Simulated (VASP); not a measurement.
LuSi2Pt2, 5 atoms in the cell. The cell holds a slab with vacuum, 5 atoms: a = 3.977 Å, b = 5.538 Å, c = 14.859 Å, α = 90.00°, β = 90.00°, γ = 110.11°. The cell was built by a generator and needn't be a form met in nature.

```yaml
Program: VASP 6.6.1
Task: single point
Functional: PBE
Potentials_or_basis: VASP PAW PBE potentials, release 64 (Si, Lu, Pt)
Cutoff: 520 eV
k_mesh: 4 × 3 × 1
Occupations: methfessel-paxton, width 0.15 eV
Spin: no spin polarisation
Dipole_correction: no
Further_INCAR_settings: ALGO = Normal; EDIFF = 1e-07; NBANDS = 34
```

Potentials or basis: VASP PAW PBE potentials, release 64 (Si, Lu, Pt).

The run is started by

```console
$ cat potpaw_PBE.64/Si/POTCAR potpaw_PBE.64/Lu/POTCAR potpaw_PBE.64/Pt/POTCAR > POTCAR
$ mpirun -np 1 vasp_std > vasp.out
```

Hardware: 1 thread of Intel(R) Xeon(R) 6975P-C (Granite Rapids), on a shared host.

Task: Estimate the wall time of this run.

Result: It took 86 s on 1 thread of Intel(R) Xeon(R) 6975P-C (Granite Rapids), with other jobs on the host, peak memory 0.38 GiB. Counts: scf iterations 25, k points 7.
